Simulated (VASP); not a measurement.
A convergence study with VASP on Fe (space group Im-3m): a few settings are varied, all else stays as given below, so the limit is that of these other settings.

```xyz
1
Lattice="-1.4307 1.4307 1.4307 1.4307 -1.4307 1.4307 1.4307 1.4307 -1.4307" Properties=species:S:1:pos:R:3 pbc="T T T"
Fe     0.0000     0.0000     0.0000
```
Starting moments (μB, in the order of the record's atoms Fe): 2.5.

The numbers are results of PBE GGA, VASP's PBE PAW potentials (set 64) (plane waves; VASP), not measurements. The last row used: 300 eV cut-off, 16×16×16 Γ-centred mesh, Gaussian smearing of 0.10 eV, potentials Fe.

```json
[
 {"setting": "EDIFF = 1E-01", "E (eV/atom)": "?", "pressure (GPa)": "?", "moment (μB)": "?", "irreducible k-points": "145"},
 {"setting": "EDIFF = 1E-02", "E (eV/atom)": "-8.2485", "pressure (GPa)": "8.27", "moment (μB)": "2.322", "irreducible k-points": "145"},
 {"setting": "EDIFF = 1E-03", "E (eV/atom)": "-8.2431", "pressure (GPa)": "-4.79", "moment (μB)": "2.265", "irreducible k-points": "145"},
 {"setting": "EDIFF = 1E-04", "E (eV/atom)": "-8.2432", "pressure (GPa)": "-5.55", "moment (μB)": "2.265", "irreducible k-points": "145"},
 {"setting": "EDIFF = 1E-05", "E (eV/atom)": "-8.2432", "pressure (GPa)": "?", "moment (μB)": "2.264", "irreducible k-points": "145"},
 {"setting": "EDIFF = 1E-06", "E (eV/atom)": "-8.2432", "pressure (GPa)": "-5.44", "moment (μB)": "2.264", "irreducible k-points": "145"},
 {"setting": "EDIFF = 1E-07", "E (eV/atom)": "-8.2432", "pressure (GPa)": "-5.45", "moment (μB)": "2.264", "irreducible k-points": "145"},
 {"setting": "EDIFF = 1E-08", "E (eV/atom)": "-8.2432", "pressure (GPa)": "-5.45", "moment (μB)": "2.264", "irreducible k-points": "145"},
 {"setting": "EDIFF = 1E-10", "E (eV/atom)": "-8.2432", "pressure (GPa)": "-5.44", "moment (μB)": "2.264", "irreducible k-points": "145"}
]
```

Fill in the missing entries.

- EDIFF = 1E-01, E (eV/atom): -8.2517
- EDIFF = 1E-01, pressure (GPa): 12.14
- EDIFF = 1E-01, moment (μB): 2.200
- EDIFF = 1E-05, pressure (GPa): -5.56

Left out are rungs that failed or repeat a setting and relaxations that didn't move; long series are thinned to 24 rows.

The structure is a typed Fe crystal (space group no. 229). The cell was not relaxed at this level. The spin order is the one that the start imposed; others were not tried in this run.
